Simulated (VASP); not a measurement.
Input for VASP

File POSCAR:
```
LaSb
1
    0.0000000000     3.2811900000     3.2811900000
    3.2811900000     0.0000000000     3.2811900000
    3.2811900000     3.2811900000     0.0000000000
La Sb
1 1
Direct
  0.0000000000   0.0000000000   0.0000000000
  0.5000000000   0.5000000000   0.5000000000
```

**KPOINTS**
```
Automatic mesh
0
Gamma
7 7 7
0 0 0
```

### INCAR
```
SYSTEM = LaSb
PREC = Accurate
ENCUT = 180
EDIFF = 1E-6
NELM = 100
ALGO = Normal
LREAL = .FALSE.
LASPH = .TRUE.
ISMEAR = 1
SIGMA = 0.1
GGA = PE
LMAXMIX = 6
LWAVE = .FALSE.
LCHARG = .FALSE.
ISIF = 3
IBRION = 2
NSW = 40
EDIFFG = -0.01
```

POTCAR, in this order: La Sb (PBE.64 set). Program: vasp_std.

The run wrote:

### standard output
```
 POSCAR found type information on POSCAR LaSb
 POSCAR found :  2 types and       2 ions
 Reading from existing POTCAR
 Reading from existing POTCAR
 LDA part: xc-table for (Slater+PW92), standard interpolation
 POSCAR, INCAR and KPOINTS ok, starting setup
 WAVECAR not read
 entering main loop
       N       E                     dE             d eps       ncg     rms          rms(c)
DAV:   1     0.964636981860E+02    0.96464E+02   -0.30853E+03   480   0.544E+02
DAV:   2    -0.502069235008E+01   -0.10148E+03   -0.98717E+02   648   0.190E+02
DAV:   3    -0.112470063408E+02   -0.62263E+01   -0.61348E+01   624   0.558E+01
DAV:   4    -0.116090838327E+02   -0.36208E+00   -0.36127E+00   848   0.144E+01
DAV:   5    -0.116189986442E+02   -0.99148E-02   -0.99109E-02   716   0.193E+00    0.415E+00
DAV:   6    -0.115537183128E+02    0.65280E-01   -0.19464E-01   720   0.198E+00    0.268E+00
DAV:   7    -0.115527208360E+02    0.99748E-03   -0.78738E-02   768   0.164E+00    0.786E-01
DAV:   8    -0.115546767702E+02   -0.19559E-02   -0.12302E-02   852   0.712E-01    0.152E-01
DAV:   9    -0.115546543195E+02    0.22451E-04   -0.26779E-03   796   0.388E-01    0.538E-02
DAV:  10    -0.115545969927E+02    0.57327E-04   -0.34190E-04   760   0.892E-02    0.210E-02
DAV:  11    -0.115546061643E+02   -0.91716E-05   -0.72368E-05   792   0.589E-02    0.628E-03
DAV:  12    -0.115546056962E+02    0.46807E-06   -0.27338E-06   648   0.143E-02
   1 F= -.11554606E+02 E0= -.11554375E+02  d E =-.115546E+02
 curvature:   0.00 expect dE= 0.000E+00 dE for cont linesearch  0.000E+00
 trial: gam= 0.00000 g(F)=  0.306E-62 g(S)=  0.212E-01 ort = 0.000E+00 (trialstep = 0.100E+01)
 search vector abs. value=  0.212E-01
 bond charge predicted
       N       E                     dE             d eps       ncg     rms          rms(c)
DAV:   1    -0.116683069548E+02   -0.11370E+00   -0.35015E+00   592   0.168E+01    0.156E+00
DAV:   2    -0.115815858878E+02    0.86721E-01   -0.21074E-01   740   0.508E+00    0.770E-01
DAV:   3    -0.115568693236E+02    0.24717E-01   -0.16133E-01   740   0.335E+00    0.306E-01
DAV:   4    -0.115561718750E+02    0.69745E-03   -0.91996E-03   772   0.880E-01    0.190E-01
DAV:   5    -0.115559442085E+02    0.22767E-03   -0.17456E-03   804   0.288E-01    0.136E-01
DAV:   6    -0.115559403652E+02    0.38433E-05   -0.16117E-04   784   0.998E-02    0.923E-02
DAV:   7    -0.115559571609E+02   -0.16796E-04   -0.31556E-04   780   0.139E-01    0.176E-02
DAV:   8    -0.115559611732E+02   -0.40123E-05   -0.29270E-06   684   0.147E-02    0.644E-03
DAV:   9    -0.115559616702E+02   -0.49704E-06   -0.46701E-07   504   0.717E-03
   2 F= -.11555962E+02 E0= -.11555841E+02  d E =-.135597E-02
 trial-energy change:   -0.001356  1 .order   -0.001145   -0.021186    0.018895
 step:   0.5364(harm=  0.5286)  dis= 0.00000  next Energy=   -11.560321 (dE=-0.571E-02)
 bond charge predicted
       N       E                     dE             d eps       ncg     rms          rms(c)
DAV:   1    -0.115853069624E+02   -0.29346E-01   -0.74423E-01   612   0.756E+00    0.759E-01
DAV:   2    -0.115650641209E+02    0.20243E-01   -0.61179E-02   772   0.267E+00    0.329E-01
DAV:   3    -0.115603608700E+02    0.47033E-02   -0.22532E-02   732   0.127E+00    0.955E-02
DAV:   4    -0.115603279430E+02    0.32927E-04   -0.15120E-03   792   0.329E-01    0.470E-02
DAV:   5    -0.115603441578E+02   -0.16215E-04   -0.13465E-04   952   0.726E-02    0.327E-02
DAV:   6    -0.115603480026E+02   -0.38448E-05   -0.18328E-05   832   0.326E-02    0.994E-03
DAV:   7    -0.115603457380E+02    0.22646E-05   -0.72280E-06   796   0.208E-02    0.231E-03
DAV:   8    -0.115603452743E+02    0.46374E-06   -0.17370E-07   460   0.322E-03
   3 F= -.11560345E+02 E0= -.11560176E+02  d E =-.573958E-02
 curvature:  -0.26 expect dE=-0.142E-09 dE for cont linesearch -0.142E-09
 trial: gam=-0.00016 g(F)=  0.264E-63 g(S)=  0.538E-09 ort = 0.338E-05 (trialstep = 0.907E+00)
 search vector abs. value=  0.100E-09
 reached required accuracy - stopping structural energy minimisation
```

File OUTCAR:
```
------------------------ aborting loop because EDIFF is reached ----------------------------------------
  FORCE on cell =-STRESS in cart. coord.  units (eV):
  Direction    XX          YY          ZZ          XY          YZ          ZX
  --------------------------------------------------------------------------------------
  Total       -0.0000862     -0.0000862     -0.0000862     -0.0000000     -0.0000000      0.0000000
  in kB       -0.0019974     -0.0019974     -0.0019974     -0.0000000     -0.0000000      0.0000000
  external PRESSURE =      -0.0019974 kB  Pullay stress =       0.0000000 kB
  volume of cell :       69.18
      direct lattice vectors                 reciprocal lattice vectors
     0.000000000  3.258217966  3.258217966    -0.153458119  0.153458119  0.153458119
     3.258217966  0.000000000  3.258217966     0.153458119 -0.153458119  0.153458119
     3.258217966  3.258217966 -0.000000000     0.153458119  0.153458119 -0.153458119
 POSITION                                       TOTAL-FORCE (eV/Angst)
 -----------------------------------------------------------------------------------
      0.00000      0.00000      0.00000         0.000000      0.000000     -0.000000
      3.25822      3.25822      3.25822        -0.000000     -0.000000      0.000000
 -----------------------------------------------------------------------------------
    total drift:                                0.000000     -0.000000     -0.000000
  FREE ENERGIE OF THE ION-ELECTRON SYSTEM (eV)
  ---------------------------------------------------
  free  energy   TOTEN  =       -11.5603452743 eV

  energy  without entropy=      -11.5598382736  energy(sigma->0) =      -11.56017627

 reached required accuracy - stopping structural energy minimisation
```
(Selected blocks of OUTCAR.)

Q: The run ends quietly. Is anything wrong with it?

A: The cause: ENCUT is too low for a cell relaxation, so Pulay stress biases the volume. The run ends without an error. Against the sound run, the energy per atom (σ→0) goes up by 0.009 eV/atom; the pressure rises by 0.02 GPa; the volume drops by 1.3 %. To mend it, set ENCUT = 400.

The mended run (PBE GGA, plane waves, VASP's PBE PAW potentials (set 64)) converges, and its OSZICAR ends with
```
   3 F= -.11577687E+02 E0= -.11577474E+02  d E =-.658540E-03
```

The structure comes from a computed database's LaSb entry (Fm-3m); how it stands against other phases isn't given here.
